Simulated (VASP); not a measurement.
```
Tl
1.0
    1.82902    -3.16795     0.00000
    1.82902     3.16795     0.00000
    0.00000     0.00000     5.78782
Tl
2
Direct
  0.33333   0.66667   0.25000
  0.66667   0.33333   0.75000
```

Level of theory: RPBE GGA, VASP's PBE PAW potentials (set 64) (plane waves; VASP). Settings: 520 eV cut-off, 12×12×7 Γ-centred mesh, first-order Methfessel-Paxton smearing of 0.10 eV, potentials Tl_d.

Question: The ions and cell shape at fixed volume are relaxed. Predict the relaxed structure.

Answer: 
```
Tl
1.0
    1.85611    -3.21488     0.00000
    1.85611     3.21488     0.00000
    0.00000     0.00000     5.62006
Tl
2
Direct
  0.33333   0.66667   0.25000
  0.66667   0.33333   0.75000
```
Space group P6_3/mmc (194), at a tolerance of 0.03 Å.

Question: How much energy does the relaxation gain?

Answer: The energy (σ→0) changes by -4.3 meV/atom, in 5 ionic steps.

The compound is Tl in the hcp structure. This run relaxes it. Symmetry was kept, so distortions that lower it aren't found.
